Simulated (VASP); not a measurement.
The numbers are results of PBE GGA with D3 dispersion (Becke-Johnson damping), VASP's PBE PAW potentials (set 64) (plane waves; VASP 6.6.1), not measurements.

VASP ran on this input.

**INCAR**
```
SYSTEM  =  WS2 bilayer
PREC  =  Accurate; ENCUT  =  400; LREAL  =  .False.
LASPH  =  .True.
EDIFF  =  1E-6; NELM  =  100; ALGO  =  Normal
LMAXMIX  =  6
ISMEAR  =  0; SIGMA  =  0.05
GGA  =  PE; IVDW  =  12
IBRION  =  2; NSW  =  60; ISIF  =  4
EDIFFG  =  -0.02
LWAVE  =  .False.; LCHARG  =  .False.
```

File POSCAR:
```
WS2 bilayer
1
    3.1609077836    -0.0000000000     0.0000000000
   -1.5804538918     2.7374264172    -0.0000000000
   -0.0000000000     0.0000000000    25.1395129285
W S
2 4
Direct
  0.6666670000   0.3333330000   0.3784478277
  0.3333330000   0.6666670000   0.6215521723
  0.3333330000   0.6666670000   0.4409833619
  0.3333330000   0.6666670000   0.3157897152
  0.6666670000   0.3333330000   0.6842102848
  0.6666670000   0.3333330000   0.5590166381
```

### KPOINTS
```
Automatic
0
Gamma
 7 7 1
0 0 0
```

POTCAR, in this order: W_sv S (PBE.64 set). Program: vasp_std.

The resulting files:

OSZICAR:
```
       N       E                     dE             d eps       ncg     rms          rms(c)
DAV:   1     0.438890433047E+03    0.43889E+03   -0.25462E+04   616   0.122E+03
DAV:   2    -0.188368771041E+02   -0.45773E+03   -0.44953E+03   631   0.341E+02
DAV:   3    -0.490452900050E+02   -0.30208E+02   -0.30036E+02   625   0.867E+01
DAV:   4    -0.499712108506E+02   -0.92592E+00   -0.92391E+00   635   0.159E+01
DAV:   5    -0.499982613178E+02   -0.27050E-01   -0.27037E-01   673   0.276E+00    0.381E+01
DAV:   6    -0.476312668148E+02    0.23670E+01   -0.14249E+01   576   0.218E+01    0.170E+01
DAV:   7    -0.474071707320E+02    0.22410E+00   -0.39846E+00   576   0.927E+00    0.613E+00
DAV:   8    -0.472770374429E+02    0.13013E+00   -0.62941E-01   673   0.473E+00    0.195E+00
DAV:   9    -0.472785080518E+02   -0.14706E-02   -0.72797E-02   699   0.138E+00    0.103E+00
DAV:  10    -0.472749173430E+02    0.35907E-02   -0.30895E-02   626   0.109E+00    0.262E-01
DAV:  11    -0.472746249973E+02    0.29235E-03   -0.40338E-03   658   0.392E-01    0.190E-01
DAV:  12    -0.472745107579E+02    0.11424E-03   -0.36857E-04   664   0.123E-01    0.718E-02
DAV:  13    -0.472744925267E+02    0.18231E-04   -0.19404E-04   649   0.654E-02    0.282E-02
DAV:  14    -0.472745392551E+02   -0.46728E-04   -0.64247E-05   602   0.345E-02    0.239E-02
DAV:  15    -0.472746006329E+02   -0.61378E-04   -0.21027E-05   530   0.194E-02    0.805E-03
DAV:  16    -0.472746541730E+02   -0.53540E-04   -0.60130E-06   513   0.850E-03    0.636E-03
DAV:  17    -0.472746758487E+02   -0.21676E-04   -0.27824E-06   466   0.446E-03    0.288E-03
DAV:  18    -0.472746928279E+02   -0.16979E-04   -0.23072E-06   434   0.373E-03    0.242E-03
DAV:  19    -0.472747038800E+02   -0.11052E-04   -0.41106E-07   418   0.192E-03    0.131E-03
DAV:  20    -0.472747210189E+02   -0.17139E-04   -0.79818E-07   427   0.183E-03    0.129E-03
DAV:  21    -0.472747239611E+02   -0.29422E-05   -0.68697E-08   395   0.865E-04    0.396E-04
DAV:  22    -0.472747286105E+02   -0.46495E-05   -0.32736E-07   411   0.101E-03    0.303E-04
DAV:  23    -0.472747288937E+02   -0.28318E-06   -0.17262E-08   346   0.367E-04
   1 F= -.49481942E+02 E0= -.49481942E+02  d E =-.494819E+02
       N       E                     dE             d eps       ncg     rms          rms(c)
DAV:   1    -0.472747494875E+02   -0.20877E-04   -0.31451E-02   531   0.148E+00    0.168E-01
DAV:   2    -0.472743322478E+02    0.41724E-03   -0.45000E-03   643   0.409E-01    0.115E-01
DAV:   3    -0.472742309393E+02    0.10131E-03   -0.34091E-04   627   0.113E-01    0.509E-02
DAV:   4    -0.472741746856E+02    0.56254E-04   -0.96855E-05   626   0.488E-02    0.356E-02
DAV:   5    -0.472741606667E+02    0.14019E-04   -0.22077E-05   603   0.258E-02    0.151E-02
DAV:   6    -0.472741571846E+02    0.34821E-05   -0.70392E-06   562   0.145E-02    0.515E-03
DAV:   7    -0.472741575405E+02   -0.35588E-06   -0.13528E-06   418   0.684E-03
   2 F= -.49481998E+02 E0= -.49481998E+02  d E =-.561057E-04
       N       E                     dE             d eps       ncg     rms          rms(c)
DAV:   1    -0.472745608711E+02   -0.40369E-03   -0.54226E-03   531   0.615E-01    0.703E-02
DAV:   2    -0.472744944267E+02    0.66444E-04   -0.76969E-04   636   0.170E-01    0.468E-02
DAV:   3    -0.472744787647E+02    0.15662E-04   -0.59037E-05   634   0.469E-02    0.210E-02
DAV:   4    -0.472744707257E+02    0.80389E-05   -0.15964E-05   626   0.198E-02    0.146E-02
DAV:   5    -0.472744692040E+02    0.15217E-05   -0.36210E-06   506   0.106E-02    0.592E-03
DAV:   6    -0.472744691299E+02    0.74144E-07   -0.11498E-06   367   0.685E-03
   3 F= -.49482050E+02 E0= -.49482050E+02  d E =-.108043E-03
```

**OUTCAR**
```
------------------------ aborting loop because EDIFF is reached ----------------------------------------
 Edisp (eV)   -2.20758
  FORCE on cell =-STRESS in cart. coord.  units (eV):
  Direction    XX          YY          ZZ          XY          YZ          ZX
  --------------------------------------------------------------------------------------
  Total      -0.24707    -0.24707    -0.20890    -0.00000     0.00000     0.00000
  in kB      -1.81976    -1.81976    -1.53863    -0.00000     0.00000     0.00000
  external pressure =       -1.73 kB  Pullay stress =        0.00 kB
  volume of cell :      217.53
      direct lattice vectors                 reciprocal lattice vectors
     3.159908543 -0.000000000 -0.000000000     0.316464855  0.182711071  0.000000000
    -1.579954271  2.736561049  0.000000000     0.000000000  0.365422142  0.000000000
     0.000000000 -0.000000000 25.155414907     0.000000000 -0.000000000  0.039752872
 POSITION                                       TOTAL-FORCE (eV/Angst)
 -----------------------------------------------------------------------------------
      1.57996      0.91219      9.51953        -0.000000      0.000000      0.013795
     -0.00000      1.82437     15.63589         0.000000     -0.000000     -0.013795
     -0.00000      1.82437     11.09409        -0.000000     -0.000000     -0.003692
     -0.00000      1.82437      7.94378        -0.000000     -0.000000      0.005629
      1.57996      0.91219     17.21163         0.000000      0.000000     -0.005629
      1.57996      0.91219     14.06132         0.000000      0.000000      0.003692
 -----------------------------------------------------------------------------------
    total drift:                                0.000000      0.000000      0.000000
  FREE ENERGIE OF THE ION-ELECTRON SYSTEM (eV)
  ---------------------------------------------------
  free  energy   TOTEN  =       -49.4820501076 eV

  energy  without entropy=      -49.4820501076  energy(sigma->0) =      -49.48205011

 reached required accuracy - stopping structural energy minimisation
```
(Selected blocks of OUTCAR.)

**CONTCAR**
```
WS2 bilayer
   1.00000000000000
     3.1599085427951996   -0.0000000000000000   -0.0000000000000000
    -1.5799542713975998    2.7365610493394272    0.0000000000000000
     0.0000000000000000   -0.0000000000000000   25.1554149065844186
  W               S
     2     4
Direct
     0.6666669999999968    0.3333330000000032    0.3784285005782065
     0.3333330000000032    0.6666669999999968    0.6215714994217936
     0.3333330000000032    0.6666669999999968    0.4410220037825271
     0.3333330000000032    0.6666669999999968    0.3157881721562827
     0.6666669999999968    0.3333330000000032    0.6842118278437174
     0.6666669999999968    0.3333330000000032    0.5589779962174729
```

The cell holds a wide vacuum, so values per volume refer to the whole cell.

The cell is a sheet with vacuum, built from a generated structure.
